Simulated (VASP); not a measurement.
Cost and result of VASP (PAW) for the band gap of CdTe (zinc blende). Gaps are without spin-orbit coupling. Each level names its cell: its own relaxed one, PBE's, or the starting one. A gap is the smallest over the k-mesh and a band path; hybrids may have named points in place of the path, and GW has the mesh alone. The cost counts the self-consistent run with its band path or extra points (for GW, with the PBE run and the diagonalisation ahead of it), each on the mesh and cut-off of its row, so the ratios hold those differences too. With PBE it took about 30 core-seconds. Costs are core time on shared hosts, one run each; read them as rough ratios.

Unless said otherwise, spin-orbit coupling is left out, though it shifts the bands of the heavy elements here.

| level | k-mesh | cut-off (eV) | band gap (eV) | cost over PBE |
|---|---|---|---|---|
| LDA (own cell) | 8×8×8 | 520 | 0.64 | within a factor of 2 |
| PBEsol (own cell) | 8×8×8 | 520 | 0.64 | within a factor of 2 |
| PBE (own cell) | 8×8×8 | 520 | 0.57 | reference |
| r2SCAN (own cell) | 8×8×8 | 520 | 1.15 | about 4 times |
| SCAN (own cell) | 8×8×8 | 520 | 0.97 | about 4 times |
| PBE0 (PBE cell) | 6×6×6 | 520 | (withheld) | (withheld) |

Problem. Fill in the missing entries.

Solution. 
- PBE0 (PBE cell), band gap (eV): 1.92
- PBE0 (PBE cell), cost over PBE: about 40 times

Left out are levels that failed, ran on another kind of processor or have no fit band path; at most nine are shown.

The compound is CdTe in the zinc blende structure.
